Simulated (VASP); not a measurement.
# Sm2SO2 (P-3m1) in VASP: a series of runs

The runs below take Sm2SO2 through single point, with PBEsol+U.

Program: VASP 6.6.1. These are calculated values, not measurements. Logs are shortened: lines on timing, memory, paths and dates and some standing lists are left out, and cuts for length are marked.

### Step 1. The crystal as given

It takes space group P-3m1 (No. 164, trigonal). The conventional cell has a = 3.904 Å, b = 3.904 Å, c = 6.650 Å, α = 90.00°, β = 90.00°, γ = 120.00°. Sm (site symmetry 3m) has 4 O at 2.33 Å as nearest neighbours. O (site symmetry 3m) is surrounded by 4 Sm at 2.33 Å. Around S (site symmetry -3m) lie 6 Sm at 2.92 Å and 6 O at 3.34 Å.

The cell was built by a generator and needn't be a form met in nature.

### Step 2. Single point, PBEsol+U, collinear spin, typed start

The input, INCAR:

```
SYSTEM = Sm2SO2
PREC = Accurate
ENCUT = 520
EDIFF = 1E-6
ISMEAR = 0
SIGMA = 0.05
LREAL = .False.
LASPH = .True.
NELM = 150
ALGO = Normal
ISIF = 2
LWAVE = .False.
LCHARG = .False.
ISPIN = 2
MAGMOM = 5 5 0 0 0
LORBIT = 11
LMAXMIX = 6
LDAU = .True.
LDAUTYPE = 1
LDAUL = 3 -1 -1
LDAUU = 3 0 0
LDAUJ = 0.5 0 0
LDAUPRINT = 1
GGA = PS
NBANDS = 37
```

The input, KPOINTS:

```
regular mesh
0
Gamma
  6 6 3
  0 0 0
```

The input, POSCAR:

```
Sm2SO2
1.0
    3.9042440700      0.0000000000      0.0000000000
   -1.9521220300      3.3811745400      0.0000000000
    0.0000000000      0.0000000000      6.6498720600
Sm O S
2 2 1
Direct
    0.3333333333      0.6666666667      0.2800000000
    0.6666666667      0.3333333333      0.7200000000
    0.3333333333      0.6666666667      0.6300000000
    0.6666666667      0.3333333333      0.3700000000
    0.0000000000      0.0000000000      0.0000000000
```

Potentials or basis: VASP PAW PBE potentials, release 64 (Sm, O, S).

Started as:

```bash
$ cat potpaw_PBE.64/Sm/POTCAR potpaw_PBE.64/O/POTCAR potpaw_PBE.64/S/POTCAR > POTCAR
$ mpirun -np 1 vasp_std > vasp.out
```

OUTCAR:

```text
SYSTEM = Sm2SO2
   PREC = Accurate
   ENCUT = 520
   EDIFF = 1E-6
   ISMEAR = 0
   LREAL = .False.
   LASPH = .True.
   NELM = 150
   ISIF = 2
   ISPIN = 2
   LORBIT = 11
   GGA = PS

 ion  position               nearest neighbor table
   1  0.333  0.667  0.280-   3 2.33   4 2.33   4 2.33   4 2.33   5 2.92   5 2.92   5 2.92
   2  0.667  0.333  0.720-   4 2.33   3 2.33   3 2.33   3 2.33   5 2.92   5 2.92   5 2.92
   3  0.333  0.667  0.630-   1 2.33   2 2.33   2 2.33   2 2.33
   4  0.667  0.333  0.370-   2 2.33   1 2.33   1 2.33   1 2.33
   5  0.000  0.000  0.000-   1 2.92   2 2.92   2 2.92   1 2.92   2 2.92   1 2.92

  LATTYP: Found a hexagonal cell.
 ALAT       =     3.9042440700
 C/A-ratio  =     1.7032418929

  Lattice vectors:

 A1 = (   3.9042440700,   0.0000000000,   0.0000000000)
 A2 = (  -1.9521220300,   3.3811745400,   0.0000000000)
 A3 = (   0.0000000000,   0.0000000000,   6.6498720600)

Analysis of symmetry for initial positions (statically):
=====================================================================
 Subroutine PRICEL returns:
 Original cell was already a primitive cell.

 Routine SETGRP: Setting up the symmetry group for a
 hexagonal supercell.

 Subroutine GETGRP returns: Found 12 space group operations
 (whereof 12 operations were pure point group operations)
 out of a pool of 24 trial point group operations.

The static configuration has the point symmetry D_3d.

Analysis of symmetry for dynamics (positions and initial velocities):
=====================================================================
 Subroutine PRICEL returns:
 Original cell was already a primitive cell.

 Routine SETGRP: Setting up the symmetry group for a
 hexagonal supercell.

 Subroutine GETGRP returns: Found 12 space group operations
 (whereof 12 operations were pure point group operations)
 out of a pool of 24 trial point group operations.

The dynamic configuration has the point symmetry D_3d.

Analysis of structural, dynamic, and magnetic symmetry:
=====================================================================
 Subroutine PRICEL returns:
 Original cell was already a primitive cell.

 Routine SETGRP: Setting up the symmetry group for a
 hexagonal supercell.

 Subroutine GETGRP returns: Found 12 space group operations
 (whereof 12 operations were pure point group operations)
 out of a pool of 24 trial point group operations.

The overall configuration has the point symmetry D_3d.

 Subroutine INISYM returns: Found 12 space group operations
 (whereof 12 operations are pure point group operations),
 and found     1 'primitive' translations

----------------------------------------------------------------------------------------

                                     Primitive cell

  volume of cell :      87.7845

  direct lattice vectors                    reciprocal lattice vectors
     3.904244070  0.000000000  0.000000000     0.256131528  0.147877607  0.000000000
    -1.952122030  3.381174540  0.000000000     0.000000000  0.295755214  0.000000000
     0.000000000  0.000000000  6.649872060     0.000000000  0.000000000  0.150378833

  length of vectors
     3.904244070  3.904244061  6.649872060     0.295755213  0.295755214  0.150378833

  position of ions in fractional coordinates (direct lattice)
     0.333333333  0.666666667  0.280000000
[... 157 lines left out ...]
  o =  0.9868  v =  0.0000 -0.9511 -0.0244  0.0000 -0.0778 -0.2980 -0.0000  0.0000  0.0000  0.0000  0.0000  0.0000  0.0000  0.0000      0.0000  0.0000  0.0000  0.0000  0.0000  0.0000  0.0000  0.0000  0.0000  0.0000  0.0000  0.0000  0.0000  0.0000
  o =  0.9898  v =  0.0000 -0.0244 -0.9511 -0.0000  0.2980  0.0778  0.0000  0.0000  0.0000  0.0000  0.0000  0.0000  0.0000  0.0000      0.0000  0.0000  0.0000  0.0000  0.0000  0.0000  0.0000  0.0000  0.0000  0.0000  0.0000  0.0000  0.0000  0.0000
  o =  0.9898  v =  0.0000  0.0778 -0.2980 -0.0000 -0.9511  0.0244 -0.0000  0.0000  0.0000  0.0000  0.0000  0.0000  0.0000  0.0000      0.0000  0.0000  0.0000  0.0000  0.0000  0.0000  0.0000  0.0000  0.0000  0.0000  0.0000  0.0000  0.0000  0.0000
  o =  0.9913  v =  0.0000 -0.0000 -0.0000  0.0000  0.0000  0.0000 -1.0000  0.0000  0.0000  0.0000  0.0000  0.0000  0.0000  0.0000      0.0000  0.0000  0.0000  0.0000  0.0000  0.0000  0.0000  0.0000  0.0000  0.0000  0.0000  0.0000  0.0000  0.0000

atom =   2  type =  1  l = 3

 onsite density matrix

spin component  1

  0.0613 -0.0000 -0.0000  0.0192 -0.0000 -0.0000 -0.0000
 -0.0000  0.9868  0.0000 -0.0000 -0.0002  0.0000  0.0000
 -0.0000  0.0000  0.9898 -0.0000  0.0000 -0.0002  0.0000
  0.0192 -0.0000 -0.0000  0.0490 -0.0000 -0.0000  0.0000
 -0.0000 -0.0002  0.0000 -0.0000  0.9898 -0.0000 -0.0000
 -0.0000  0.0000 -0.0002 -0.0000 -0.0000  0.9868 -0.0000
 -0.0000  0.0000  0.0000  0.0000 -0.0000 -0.0000  0.9913

spin component  2

  0.0218 -0.0000 -0.0000  0.0090 -0.0000 -0.0000  0.0000
 -0.0000  0.0089  0.0000 -0.0000 -0.0009 -0.0000  0.0000
 -0.0000  0.0000  0.0093 -0.0000  0.0000 -0.0009  0.0000
  0.0090 -0.0000 -0.0000  0.0199 -0.0000 -0.0000  0.0000
 -0.0000 -0.0009  0.0000 -0.0000  0.0093 -0.0000 -0.0000
 -0.0000 -0.0000 -0.0009 -0.0000 -0.0000  0.0089 -0.0000
  0.0000  0.0000  0.0000  0.0000 -0.0000 -0.0000  0.0083

 occupancies and eigenvectors

  o =  0.0082  v =  0.0000  0.0000  0.0000  0.0000  0.0000  0.0000  0.0000 -0.0000 -0.2338  0.5946  0.0000 -0.1863  0.7463 -0.0000      0.0000  0.0000  0.0000  0.0000  0.0000  0.0000  0.0000  0.0000  0.0000  0.0000  0.0000  0.0000  0.0000  0.0000
  o =  0.0082  v =  0.0000  0.0000  0.0000  0.0000  0.0000  0.0000  0.0000  0.0000 -0.7463 -0.1863 -0.0000 -0.5946 -0.2338 -0.0000      0.0000  0.0000  0.0000  0.0000  0.0000  0.0000  0.0000  0.0000  0.0000  0.0000  0.0000  0.0000  0.0000  0.0000
  o =  0.0083  v =  0.0000  0.0000  0.0000  0.0000  0.0000  0.0000  0.0000 -0.0000 -0.0000  0.0000  0.0000 -0.0000  0.0000  1.0000      0.0000  0.0000  0.0000  0.0000  0.0000  0.0000  0.0000  0.0000  0.0000  0.0000  0.0000  0.0000  0.0000  0.0000
  o =  0.0100  v =  0.0000  0.0000  0.0000  0.0000  0.0000  0.0000  0.0000  0.0000  0.1863  0.7463 -0.0000 -0.2339 -0.5946  0.0000      0.0000  0.0000  0.0000  0.0000  0.0000  0.0000  0.0000  0.0000  0.0000  0.0000  0.0000  0.0000  0.0000  0.0000
  o =  0.0100  v =  0.0000  0.0000  0.0000  0.0000  0.0000  0.0000  0.0000 -0.0000  0.5946 -0.2339  0.0000 -0.7463  0.1863  0.0000      0.0000  0.0000  0.0000  0.0000  0.0000  0.0000  0.0000  0.0000  0.0000  0.0000  0.0000  0.0000  0.0000  0.0000
  o =  0.0118  v =  0.0000  0.0000  0.0000  0.0000  0.0000  0.0000  0.0000  0.6700  0.0000 -0.0000 -0.7424 -0.0000  0.0000  0.0000      0.0000  0.0000  0.0000  0.0000  0.0000  0.0000  0.0000  0.0000  0.0000  0.0000  0.0000  0.0000  0.0000  0.0000
  o =  0.0299  v =  0.0000  0.0000  0.0000  0.0000  0.0000  0.0000  0.0000 -0.7424  0.0000  0.0000 -0.6700  0.0000  0.0000 -0.0000      0.0000  0.0000  0.0000  0.0000  0.0000  0.0000  0.0000  0.0000  0.0000  0.0000  0.0000  0.0000  0.0000  0.0000
  o =  0.0350  v = -0.5896  0.0000 -0.0000  0.8077 -0.0000  0.0000 -0.0000  0.0000  0.0000  0.0000  0.0000  0.0000  0.0000  0.0000      0.0000  0.0000  0.0000  0.0000  0.0000  0.0000  0.0000  0.0000  0.0000  0.0000  0.0000  0.0000  0.0000  0.0000
  o =  0.0754  v =  0.8077  0.0000  0.0000  0.5896  0.0000  0.0000  0.0000  0.0000  0.0000  0.0000  0.0000  0.0000  0.0000  0.0000      0.0000  0.0000  0.0000  0.0000  0.0000  0.0000  0.0000  0.0000  0.0000  0.0000  0.0000  0.0000  0.0000  0.0000
  o =  0.9868  v = -0.0000 -0.2980  0.0778 -0.0000 -0.0244  0.9511 -0.0000  0.0000  0.0000  0.0000  0.0000  0.0000  0.0000  0.0000      0.0000  0.0000  0.0000  0.0000  0.0000  0.0000  0.0000  0.0000  0.0000  0.0000  0.0000  0.0000  0.0000  0.0000
  o =  0.9868  v =  0.0000 -0.9511 -0.0244  0.0000 -0.0778 -0.2980 -0.0000  0.0000  0.0000  0.0000  0.0000  0.0000  0.0000  0.0000      0.0000  0.0000  0.0000  0.0000  0.0000  0.0000  0.0000  0.0000  0.0000  0.0000  0.0000  0.0000  0.0000  0.0000
  o =  0.9898  v =  0.0000 -0.0244 -0.9511 -0.0000  0.2980  0.0778  0.0000  0.0000  0.0000  0.0000  0.0000  0.0000  0.0000  0.0000      0.0000  0.0000  0.0000  0.0000  0.0000  0.0000  0.0000  0.0000  0.0000  0.0000  0.0000  0.0000  0.0000  0.0000
  o =  0.9898  v =  0.0000  0.0778 -0.2980 -0.0000 -0.9511  0.0244 -0.0000  0.0000  0.0000  0.0000  0.0000  0.0000  0.0000  0.0000      0.0000  0.0000  0.0000  0.0000  0.0000  0.0000  0.0000  0.0000  0.0000  0.0000  0.0000  0.0000  0.0000  0.0000
  o =  0.9913  v =  0.0000 -0.0000 -0.0000 -0.0000  0.0000  0.0000 -1.0000  0.0000  0.0000  0.0000  0.0000  0.0000  0.0000  0.0000      0.0000  0.0000  0.0000  0.0000  0.0000  0.0000  0.0000  0.0000  0.0000  0.0000  0.0000  0.0000  0.0000  0.0000

 number of electron      49.9999990 magnetization      10.0001447

 Free energy of the ion-electron system (eV)
  ---------------------------------------------------
  ext. energy  EPLUGINS =         0.00000000
  ---------------------------------------------------
  free energy    TOTEN  =       -47.63102296 eV

  energy without entropy =      -47.63102296  energy(sigma->0) =      -47.63102296

 E-fermi :   3.3106     XC(G=0): -10.8415

 val. band max:        3.1178565850   @ k =   0.0000   0.0000   0.3333
 cond. band min:       3.4943639192   @ k =   0.0000   0.0000   0.0000
 fundamental gap:      0.3765073342
 Fermi energy:         3.3105866671

 spin component 1

 k-point     1 :       0.0000    0.0000    0.0000
  band No.  band energies     occupation
      1     -36.4763      1.00000
      2     -36.4179      1.00000
      3     -16.8184      1.00000
      4     -15.7512      1.00000
      5     -15.7512      1.00000
      6     -15.6483      1.00000
[... 669 lines left out ...]
     36       7.3721      0.00000
     37       8.6948      0.00000
 Fermi energy:         3.3105866671

 spin component 2

 k-point     1 :       0.0000    0.0000    0.0000
  band No.  band energies     occupation
      1     -34.2454      1.00000
      2     -34.1703      1.00000
      3     -15.8379      1.00000
      4     -14.1571      1.00000
      5     -14.1571      1.00000
      6     -14.0319      1.00000
[... 669 lines left out ...]
     36       8.2948      0.00000
     37       9.3248      0.00000

------------------------ aborting loop because EDIFF is reached ----------------------------------------

  FORCE on cell =-STRESS in cart. coord.  units (eV):
  Direction    XX          YY          ZZ          XY          YZ          ZX
  --------------------------------------------------------------------------------------
  -------------------------------------------------------------------------------------
  Total       -1.0809751     -1.0809751     -1.0504074     -0.0000000      0.0000000     -0.0000000
  in kB      -19.7291523    -19.7291522    -19.1712536     -0.0000000      0.0000000     -0.0000000
  external PRESSURE =     -19.5431860 kB  Pullay stress =       0.0000000 kB

 VOLUME and BASIS-vectors are now :
 -----------------------------------------------------------------------------
  energy-cutoff  :      520.00
  volume of cell :       87.78
      direct lattice vectors                 reciprocal lattice vectors
     3.904244070  0.000000000  0.000000000     0.256131528  0.147877607  0.000000000
    -1.952122030  3.381174540  0.000000000     0.000000000  0.295755214  0.000000000
     0.000000000  0.000000000  6.649872060     0.000000000  0.000000000  0.150378833

 POSITION                                       TOTAL-FORCE (eV/Angst)
 -----------------------------------------------------------------------------------
      0.00000      2.25412      1.86196         0.000000     -0.000000      0.080124
      1.95212      1.12706      4.78791         0.000000      0.000000     -0.080124
      0.00000      2.25412      4.18942        -0.000000     -0.000000     -0.000977
      1.95212      1.12706      2.46045        -0.000000      0.000000      0.000977
      0.00000      0.00000      0.00000        -0.000000      0.000000     -0.000000
 -----------------------------------------------------------------------------------
    total drift:                               -0.000000      0.000000      0.000000

  FREE ENERGIE OF THE ION-ELECTRON SYSTEM (eV)
  ---------------------------------------------------
  free  energy   TOTEN  =       -47.6310229639 eV

  energy  without entropy=      -47.6310229635  energy(sigma->0) =      -47.63102296

 total charge

# of ion       s       p       d       f       tot
--------------------------------------------------
    1        2.025   5.656   0.568   5.132  13.380
    2        2.025   5.656   0.568   5.132  13.380
    3        1.559   3.441   0.000   0.000   5.000
    4        1.559   3.441   0.000   0.000   5.000
    5        1.313   2.451   0.000   0.000   3.764
--------------------------------------------------
tot          8.481  20.645   1.135  10.264  40.525

 magnetization (x)

# of ion       s       p       d       f       tot
--------------------------------------------------
    1       -0.013  -0.078   0.054   4.964   4.927
    2       -0.013  -0.078   0.054   4.964   4.927
    3       -0.003  -0.053   0.000   0.000  -0.056
    4       -0.003  -0.053   0.000   0.000  -0.056
    5       -0.003  -0.045   0.000   0.000  -0.048
--------------------------------------------------
tot         -0.035  -0.306   0.108   9.928   9.694
```

Wall time 8.2 min (1 thread of Intel Xeon Platinum 8488C (Sapphire Rapids), shared host); peak memory 0.31 GiB.

What came out:

| Item | Value |
| --- | --- |
| Free energy | -47.6310 eV |
| Pressure | -2.0 GPa |
| Largest force | 0.080 eV/Å |
| Band gap on the k mesh | 0.38 eV, indirect (least direct gap 0.44 eV) |
| Net moment | 10.00 μB per cell |
| Site moments | Sm +4.93; O -0.06; S -0.05 μB |
| Valence electrons inside the program's atomic spheres | Sm 13.38; O 5.00; S 3.76 |

Forces on the atoms (eV/Å):
```
Sm   0.000  0.000  0.080
Sm   0.000  0.000 -0.080
O    0.000  0.000 -0.001
O    0.000  0.000  0.001
S    0.000  0.000  0.000
```

Eigenvalues of the final occupation matrices:
```tsv
site	spin	trace	eigenvalues
site 1 f	1	5.05	0.03 0.08 0.99 0.99 0.99 0.99 0.99
site 1 f	2	0.09	0.01 0.01 0.01 0.01 0.01 0.01 0.03
site 2 f	1	5.05	0.03 0.08 0.99 0.99 0.99 0.99 0.99
site 2 f	2	0.09	0.01 0.01 0.01 0.01 0.01 0.01 0.03
```

Caveat: the magnetic or orbital state may not be the lowest; the PAW data sets were made with another functional, which shifts forces and pressure a little; spin-orbit coupling is left out, which moves the levels of the heavy elements; an odd mesh through Γ misses points on the zone boundary, where band edges often lie.

### Step 3. Single point, PBEsol+U, collinear spin, twin_end start

The input, INCAR:

```
PREC     = Accurate       # precision mode
ENCUT    = 520            # plane-wave cutoff, eV
EDIFF    = 1E-6           # SCF threshold, eV
ISMEAR   = 0              # smearing method
SIGMA    = 0.05           # smearing width, eV
LREAL    = F              # projectors in reciprocal space
LASPH    = T              # aspherical terms in the spheres
NELM     = 150            # most SCF steps
ALGO     = Normal         # electronic algorithm
ISIF     = 2              # what is computed and relaxed
LWAVE    = F              # write WAVECAR
LCHARG   = F              # write CHGCAR
ISPIN    = 2              # spin polarisation
MAGMOM   = 5.38 5.38 -0.06 -0.06 -0.07 # initial moments
LORBIT   = 11             # projections on sites
LMAXMIX  = 6              # l up to which the mixer works
LDAU     = T              # DFT+U
LDAUTYPE = 1            
LDAUL    = 3 -1 -1        # shell
LDAUU    = 3 0 0          # U, eV
LDAUJ    = 0.5 0 0      
LDAUPRINT= 1            
GGA      = PS             # functional
NBANDS   = 37             # bands
```

The input, KPOINTS:

```
Automatic mesh
0
Gamma
  6 6 3
```

POSCAR is that of step 2.

Potentials or basis: VASP PAW PBE potentials, release 64 (Sm, O, S).

Started as:

```bash
$ cat potpaw_PBE.64/Sm/POTCAR potpaw_PBE.64/O/POTCAR potpaw_PBE.64/S/POTCAR > POTCAR
$ mpirun -np 1 vasp_std > vasp.out
```

Wall time 7.6 min (1 thread of Intel Xeon Platinum 8488C (Sapphire Rapids), shared host); peak memory 0.31 GiB.

It converged, with:

| Item | Value |
| --- | --- |
| Free energy | -47.6310 eV |
| Pressure | -1.9 GPa |
| Largest force | 0.080 eV/Å |
| Band gap on the k mesh | 0.38 eV, indirect (least direct gap 0.45 eV) |
| Net moment | 10.00 μB per cell |
| Site moments | Sm +4.93; O -0.06; S -0.05 μB |
| Valence electrons inside the program's atomic spheres | Sm 13.38; O 5.00; S 3.77 |

Forces on the atoms (eV/Å):
```
Sm   0.000  0.000  0.080
Sm   0.000  0.000 -0.080
O    0.000  0.000  0.000
O    0.000  0.000  0.000
S    0.000  0.000  0.000
```

Levels at points of the mesh, in eV from the valence-band top:
Spin up:
| k point | band 27 | band 28 | band 29 | band 30 | band 31 | band 32 | band 33 | band 34 |
| --- | --- | --- | --- | --- | --- | --- | --- | --- |
| (0.00, 0.00, 0.00) | -1.67 | -0.95 | -0.08 | -0.08 | 0.38 | 0.77 | 0.94 | 1.09 |
| (0.50, 0.00, 0.00) | -1.58 | -1.19 | -1.14 | -0.92 | 0.52 | 0.71 | 0.95 | 0.98 |
Spin down:
| k point | band 16 | band 17 | band 18 | band 19 | band 20 | band 21 | band 22 | band 23 | band 24 | band 25 |
| --- | --- | --- | --- | --- | --- | --- | --- | --- | --- | --- |
| (0.00, 0.00, 0.00) | -3.14 | -3.14 | -0.80 | -0.54 | -0.54 | 2.08 | 2.94 | 3.00 | 3.33 | 3.98 |
| (0.50, 0.00, 0.00) | -2.41 | -1.98 | -1.78 | -1.35 | -1.16 | 2.42 | 2.83 | 3.01 | 3.19 | 3.62 |

Eigenvalues of the final occupation matrices:
```csv
site,spin,trace,eigenvalues
site 1 f,1,5.05,0.03 0.08 0.99 0.99 0.99 0.99 0.99
site 1 f,2,0.09,0.01 0.01 0.01 0.01 0.01 0.01 0.03
site 2 f,1,5.05,0.03 0.08 0.99 0.99 0.99 0.99 0.99
site 2 f,2,0.09,0.01 0.01 0.01 0.01 0.01 0.01 0.03
```

Caveat: the magnetic or orbital state may not be the lowest; the PAW data sets were made with another functional, which shifts forces and pressure a little; spin-orbit coupling is left out, which moves the levels of the heavy elements; an odd mesh through Γ misses points on the zone boundary, where band edges often lie.
